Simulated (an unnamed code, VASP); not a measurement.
# Cross-check of NaMn between VASP and the unnamed code, part 2 of 2

One calculation is typed for both programs; each brings its own data sets. How far apart do they land? The cell is taken from a series of runs on this material, whose earlier steps may have relaxed, scaled, displaced or heated it; both programs get it as it stands.

VASP 6.6.1 and the unnamed code.

So far: The starting structure; the unnamed code: relaxation of cell and atoms, PBE; VASP: relaxation of cell and atoms, PBE.

### 3. VASP: relaxation of cell and atoms, PBE (continued)

Level of this step: VASP Kohn-Sham DFT of a periodic cell, PBE, VASP PAW PBE potentials, recommended, spin-polarised from a ferromagnetic start (one magnetic atom a cell); plane waves and PAW (Mn_pv, Na_pv) (VASP).

Numbers of over 12 decimals in the logs are rounded to 6 here.

OUTCAR, selected parts (step 3):

```text
 ion  position               nearest neighbor table
   1  0.500  0.500  0.500-
   2  0.000  0.000  0.000-

The overall configuration has the point symmetry O_h .

----------------------------------------------------------------------------------------

  volume of cell :      41.2782

  direct lattice vectors                    reciprocal lattice vectors
     3.456000000  0.000000000  0.000000000     0.289351852  0.000000000  0.000000000
     0.000000000  3.456000000  0.000000000     0.000000000  0.289351852  0.000000000
     0.000000000  0.000000000  3.456000000     0.000000000  0.000000000  0.289351852

 Following reciprocal coordinates:
            Coordinates               Weight
  0.000000  0.000000  0.000000      1.000000
  0.125000  0.000000  0.000000      6.000000
  0.250000  0.000000  0.000000      6.000000
  0.375000  0.000000  0.000000      6.000000
  0.500000  0.000000  0.000000      3.000000
  0.125000  0.125000  0.000000     12.000000
  0.250000  0.125000  0.000000     24.000000
  0.375000  0.125000  0.000000     24.000000
  0.500000  0.125000  0.000000     12.000000
  0.250000  0.250000  0.000000     12.000000
  0.375000  0.250000  0.000000     24.000000
  0.500000  0.250000  0.000000     12.000000
  0.375000  0.375000  0.000000     12.000000
  0.500000  0.375000  0.000000     12.000000
  0.500000  0.500000  0.000000      3.000000
  0.125000  0.125000  0.125000      8.000000
  0.250000  0.125000  0.125000     24.000000
  0.375000  0.125000  0.125000     24.000000
  0.500000  0.125000  0.125000     12.000000
[...]
8       2.3896      0.99892
      9       3.0875      0.00080
     10       3.3457      0.00000
     11       3.6899      0.00000
     12       3.7029      0.00000
     13       4.7557      0.00000
     14       5.9360      0.00000
     15       8.7143      0.00000
     16      12.5818      0.00000

 k-point    14 :       0.5000    0.3750    0.0000
  band No.  band energies     occupation
      1     -43.4348      1.00000
      2     -43.4337      1.00000
      3     -43.4278      1.00000
      4     -21.0543      1.00000
      5     -21.0488      1.00000
      6     -21.0188      1.00000
      7       1.6821      1.00000
      8       1.9608      1.00000
      9       3.2130      0.00006
     10       3.3753      0.00000
     11       3.6451      0.00000
     12       3.7044      0.00000
     13       4.3516      0.00000
     14       5.8428      0.00000
     15       8.1452      0.00000
     16      13.3320      0.00000

 k-point    15 :       0.5000    0.5000    0.0000
  band No.  band energies     occupation
      1     -43.4347      1.00000
      2     -43.4347      1.00000
      3     -43.4277      1.00000
      4     -21.0535      1.00000
      5     -21.0535      1.00000
      6     -21.0183      1.00000
      7       2.1613      0.99999
      8       2.1770      0.99998
      9       3.3178      0.00001
     10       3.3178      0.00001
     11       3.6532      0.00000
     12       3.6532      0.00000
     13       4.2225      0.00000
     14       5.0796      0.00000
     15       7.7180      0.00000
     16      14.4319      0.00000

 k-point    16 :       0.1250    0.1250    0.1250
  band No.  band energies     occupation
      1     -43.4295      1.00000
      2     -43.4295      1.00000
      3     -43.4295      1.00000
      4     -21.0289      1.00000
      5     -21.0280      1.00000
      6     -21.0280      1.00000
      7      -1.6509      1.00000
      8       2.7608      0.35479
      9       2.7608      0.35479
     10       3.8355      0.00000
     11       3.8670      0.00000
     12       3.8670      0.00000
     13       7.7138      0.00000
     14       7.7138      0.00000
     15       8.3779      0.00000
     16      12.8040      0.00000

 [... further k-points ...]

------------------------ aborting loop because EDIFF is reached ----------------------------------------

  FORCE on cell =-STRESS in cart. coord.  units (eV):
  Direction    XX          YY          ZZ          XY          YZ          ZX
  --------------------------------------------------------------------------------------
  augment   139.86058   139.86058   139.86058     0.00000     0.00000     0.00000
  -------------------------------------------------------------------------------------
  Total       -0.0221820     -0.0221820     -0.0221820     -0.0000000     -0.0000000      0.0000000
  in kB       -0.7595662     -0.7595662     -0.7595662     -0.0000000     -0.0000000      0.0000000
  external PRESSURE =      -0.7595662 kB  Pullay stress =       0.0000000 kB

 VOLUME and BASIS-vectors are now :
 -----------------------------------------------------------------------------
  energy-cutoff  :      600.00
  volume of cell :       46.79
      direct lattice vectors                 reciprocal lattice vectors
     3.603420948  0.000000000 -0.000000000     0.277514066  0.000000000  0.000000000
    -0.000000000  3.603420948  0.000000000    -0.000000000  0.277514066 -0.000000000
    -0.000000000  0.000000000  3.603420948     0.000000000 -0.000000000  0.277514066

 POSITION                                       TOTAL-FORCE (eV/Angst)
 -----------------------------------------------------------------------------------
      1.80171      1.80171      1.80171        -0.000000      0.000000      0.000000
      0.00000      0.00000      0.00000         0.000000     -0.000000      0.000000
 -----------------------------------------------------------------------------------
    total drift:                                0.000000      0.000000      0.000000

  FREE ENERGIE OF THE ION-ELECTRON SYSTEM (eV)
  ---------------------------------------------------
  free  energy   TOTEN  =        -8.4117411686 eV

  energy  without entropy=       -8.3908800820  energy(sigma->0) =       -8.40131063

 reached required accuracy - stopping structural energy minimisation

 total charge
# of ion       s       p       d       tot
------------------------------------------
    1        0.335   6.077   4.907  11.320
    2        0.116   5.993   0.000   6.109
--------------------------------------------------
tot          0.451  12.071   4.907  17.429

 magnetization (x)
# of ion       s       p       d       tot
------------------------------------------
    1        0.054   0.006   4.025   4.085
    2       -0.025  -0.003   0.000  -0.028
--------------------------------------------------
tot          0.029   0.003   4.025   4.057

[... 8 further parts left out ...]
```

CONTCAR:

```
NaMn
   1.00000000000000
     3.6034209476853940    0.0000000000000000   -0.0000000000000000
    -0.0000000000000000    3.6034209476853940    0.0000000000000000
    -0.0000000000000000    0.0000000000000000    3.6034209476853940
  Mn              Na
     1     1
Direct
     0.5000000000000000    0.5000000000000000    0.5000000000000000
     0.0000000000000000    0.0000000000000000    0.0000000000000000
```

The cell holds one magnetic atom, so no antiferromagnetic order fits into it.

### 4. Differences

Known differences besides the potentials themselves: the data sets hold 24 valence electrons in the unnamed code (on its PAW soft_1 files) and 20 in VASP; the cutoff is 420 eV in the unnamed code and 600 eV in VASP; the unnamed code adds a Pulay correction to the stress that steers its cell, VASP none; site moments are counted in spheres of each program's own size. Total energies have different zeros and are not compared.

Both answers:

| quantity | unnamed code | VASP | difference |
| --- | --- | --- | --- |
| volume (Å³) | 46.65 | 46.79 | -0.29 % |
| edge a after relaxation, in the typed setting (Å) | 3.600 | 3.603 | -0.10 % |
| total moment (μB) | 4.26 | 4.25 | +0.01 |
| moment on Mn1 (μB) | 4.24 | 4.08 | +0.16 |

### 5. Results

```yaml
difference_in_volume_relaxation_of_cell_and_atoms_pbe: -0.29 %
```

What this shows: The difference in volume is -0.29 % (relaxation of cell and atoms, PBE), within the 1.2 % picked in this series as the mark of a large difference, as far as the stopping tolerances let one tell. The data sets hold unlike numbers of valence electrons (24 in the unnamed code and 20 in VASP), so part of the differences may come from the potentials. Such differences can come from data sets, numerical settings and the points named under the comparisons, not from the functional's error against experiment.

What the underlying runs cost (cell relaxation, PBE, spin-polarised, NaMn, 2 atoms, k-mesh 8×8×8), on shared hosts:

| program | cutoff | hardware | wall time |
| --- | --- | --- | --- |
| VASP | 600 eV | 1 MPI rank of an x86-64 processor (model not recorded) | not given |
| unnamed code | 420 eV | 4 threads of Arm Neoverse V1 | 5.3 s |

[Lines on the potential files, build, host, timing and source positions are cut from VASP's logs without a mark.]

[Logs are printed without paths, hosts, clocks, repeated set-up lines and the standing remarks that a program may print on its own settings, such as how far it seeks lower states.]

[Hosts, paths, dates, database ids (printed as entryN), source tags and the programs' standing remarks are cut or masked in the printed files.]

[VASP runs that did not converge can be left out without a line of their own.]
